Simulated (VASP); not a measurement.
VASP 6.6.1 run: KH

INCAR

```
LCHARG = .FALSE.
LASPH = .TRUE.
NELECT = 11
GGA = PE
EDIFF = 0.001
SIGMA = 0.02
LREAL = .FALSE.
ISMEAR = -1
NSW = 0
ENCUT = 520
NELM = 120
PREC = Normal
IBRION = -1
LWAVE = .FALSE.
NBANDS = 12
ISIF = 2
```

KPOINTS

```
KPOINTS created by Atomic Simulation Environment
0
Gamma
8 8 8
0 0 0
```

POSCAR

```
K  H
 1.0000000000000000
     0.0780835606750001    2.8291145169749998    2.8291145169743102
     2.8291145169749998    0.0780835606750001    2.8291145169743102
     2.9071980775999999    2.9071980775999999   -0.0000000000513798
 K   H
   1   1
Cartesian
  0.0000000000000000  0.0000000000000000  0.0000000000000000
  2.9071980776249999  2.9071980776249999  2.8291145169486205
```

The recommended PBE PAW datasets give the neutral cell 10 valence electrons.

Command

```
mpirun -np 1 vasp_std
```

OSZICAR

```
N       E                     dE             d eps       ncg     rms          rms(c)
DAV:   1     0.580643080782E+02    0.58064E+02   -0.49147E+03  2280   0.785E+02
DAV:   2    -0.869008959717E+00   -0.58933E+02   -0.57026E+02  2640   0.217E+02
DAV:   3    -0.295988195773E+01   -0.20909E+01   -0.20761E+01  3272   0.317E+01
DAV:   4    -0.304285598025E+01   -0.82974E-01   -0.82777E-01  3048   0.536E+00
DAV:   5    -0.304512596965E+01   -0.22700E-02   -0.22682E-02  3320   0.712E-01    0.587E+00
DAV:   6    -0.273495330889E+01    0.31017E+00   -0.86300E-01  2472   0.309E+00    0.402E+00
DAV:   7    -0.265524008329E+01    0.79713E-01   -0.24821E-01  2644   0.238E+00    0.274E+00
DAV:   8    -0.265975660774E+01   -0.45165E-02   -0.26703E-02  2896   0.113E+00    0.379E-01
DAV:   9    -0.265949030372E+01    0.26630E-03   -0.24110E-03  2428   0.202E-01
   1 F= -.26594903E+01 E0= -.26586572E+01  d E =-.166623E-02
```

From OUTCAR

```
k-points           NKPTS =     95   k-points in BZ     NKDIM =     95   number of bands    NBANDS=     12

   NELECT =      11.0000    total number of electrons

   dimension x,y,z NGX =    24 NGY =   24 NGZ =   24
   dimension x,y,z NGXF=    48 NGYF=   48 NGZF=   48

  energy-cutoff  :      520.00
  volume of cell :       45.25
      direct lattice vectors                 reciprocal lattice vectors
     0.078083561  2.829114517  2.829114517    -0.181750045  0.181750045  0.176733744
     2.829114517  0.078083561  2.829114517     0.181750045 -0.181750045  0.176733744
     2.907198078  2.907198078 -0.000000000     0.171986905  0.171986905 -0.176733744

 k-points in reciprocal lattice and weights: KPOINTS created by Atomic Simulation Env
   0.00000000  0.00000000  0.00000000       0.002
   0.12500000  0.00000000 -0.00000000       0.008
   0.25000000  0.00000000 -0.00000000       0.008
   0.37500000  0.00000000  0.00000000       0.008
   0.50000000  0.00000000 -0.00000000       0.004
   0.12500000  0.12500000 -0.00000000       0.004
   0.25000000  0.12500000 -0.00000000       0.008
   0.37500000  0.12500000 -0.00000000       0.008
   ...

 E-fermi :   2.1823

 k-point     1 :       0.0000    0.0000    0.0000
  band No.  band energies     occupation
      1     -30.8260      2.00000
      2     -14.1843      2.00000
      3     -14.1771      2.00000
      4     -14.1670      2.00000
      5      -4.4406      2.00000
      6       5.0871      0.00000
      7       5.1152      0.00000
      8       5.6068      0.00000
      9       5.6734      0.00000
     10       7.2133      0.00000
     11       7.2164      0.00000
     12       9.5300      0.00000

 k-point     2 :       0.1250    0.0000   -0.0000
  band No.  band energies     occupation
      1     -30.8200      2.00000
      2     -14.2338      2.00000
      3     -14.1905      2.00000
      4     -14.1822      2.00000
      5      -4.2007      2.00000
      6       4.6115      0.00000
      7       5.1200      0.00000
      8       5.2177      0.00000
      9       5.6914      0.00000
     10       6.8349      0.00000
     11       6.8803      0.00000
     12      10.3226      0.00000

 k-point     3 :       0.2500    0.0000   -0.0000
  band No.  band energies     occupation
      1     -30.8055      2.00000
      2     -14.3816      2.00000
      3     -14.2054      2.00000
      4     -14.2022      2.00000
      5      -3.5554      2.00000
      6       2.9193      0.00000
      7       5.1263      0.00000
      8       5.1773      0.00000
      9       5.5368      0.00000
     10       6.8025      0.00000
     11       6.9515      0.00000
     12      11.8581      0.00000

 k-point     4 :       0.3750    0.0000    0.0000
  band No.  band energies     occupation
      1     -30.7909      2.00000
      2     -14.5224      2.00000
      3     -14.2218      2.00000
      4     -14.2202      2.00000
      5      -2.7256      2.00000
      6       1.4365      2.00000
      7       4.7401      0.00000
      8       5.0888      0.00000
      9       5.5758      0.00000
     10       7.6335      0.00000
     11       7.8527      0.00000
     12      10.1078      0.00000

 ...

  Total        4.0062736      4.0062736      4.0023717     -0.1930384      0.0000000      0.0000000
  in kB      141.8406008    141.8406008    141.7024548     -6.8344520      0.0000000      0.0000000
  external PRESSURE =     141.7945521 kB  Pullay stress =       0.0000000 kB

 POSITION                                       TOTAL-FORCE (eV/Angst)
 -----------------------------------------------------------------------------------
      0.00000      0.00000      0.00000         0.000000     -0.000000     -0.000000
      2.90720      2.90720      2.82911        -0.000000      0.000000      0.000000
 -----------------------------------------------------------------------------------
    total drift:                                0.000000     -0.000000     -0.000000

  FREE ENERGIE OF THE ION-ELECTRON SYSTEM (eV)
  ---------------------------------------------------
  free  energy   TOTEN  =        -2.6594903037 eV

  energy  without entropy=       -2.6578240770  energy(sigma->0) =       -2.65865719
```

It converged. Results: pressure 14.2 GPa.

The cell is charged and sits in a uniform background.

On sound settings PBE gives a gap of 3.31 eV on its mesh and a pressure of 0.3 GPa for the intended cell.

The run took about 6.4 s on one core of a shared host (Intel Xeon 6975P-C) and held 0.17 GiB at most.
